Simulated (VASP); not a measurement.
Given:

```xyz
3
Lattice="1.8171 -3.1473 0.0000 1.8171 3.1473 0.0000 0.0000 0.0000 6.0905" Properties=species:S:1:pos:R:3 pbc="T T T"
Sn     0.0000     0.0000     0.0000
S      1.8171     1.0491     1.4429
S      1.8171    -1.0491     4.6476
```

The numbers are results of SCAN meta-GGA, VASP's PBE PAW potentials (set 64) (plane waves; VASP 6.6.1), not measurements. Numerical set-up: 520 eV cut-off, 7×7×4 Γ-centred mesh, Gaussian smearing of 0.050 eV, potentials Sn_d S.

Q: The ions and cell shape at fixed volume are relaxed. What does this cell relax into?

A: 
```xyz
3
Lattice="1.8289 -3.1677 0.0000 1.8289 3.1677 0.0000 0.0000 0.0000 6.0123" Properties=species:S:1:pos:R:3 pbc="T T T"
Sn     0.0000     0.0000     0.0000
S      1.8289     1.0559     1.4619
S      1.8289    -1.0559     4.5503
```
Space group P-3m1 (164), at a tolerance of 0.03 Å.

Q: How much energy does the relaxation gain?

A: The energy (σ→0) changes by -4.2 meV/atom, in 6 ionic steps.

```csv
step,E(σ→0) (eV),max force (eV/Å),pressure (GPa),volume (Å³)
1,-56.4192,0.329,2.53,69.66
2,-56.4268,0.148,1.72,69.66
3,-56.4288,0.059,0.85,69.66
4,-56.4290,0.009,1.04,69.66
5,-56.4315,0.004,0.74,69.66
6,-56.4319,0.002,0.57,69.66
```

The compound is SnS2 in the 1T layered structure. This cell is one point of a volume scan, at 0.97 of the reference volume. Symmetry was kept, so distortions that lower it aren't found.
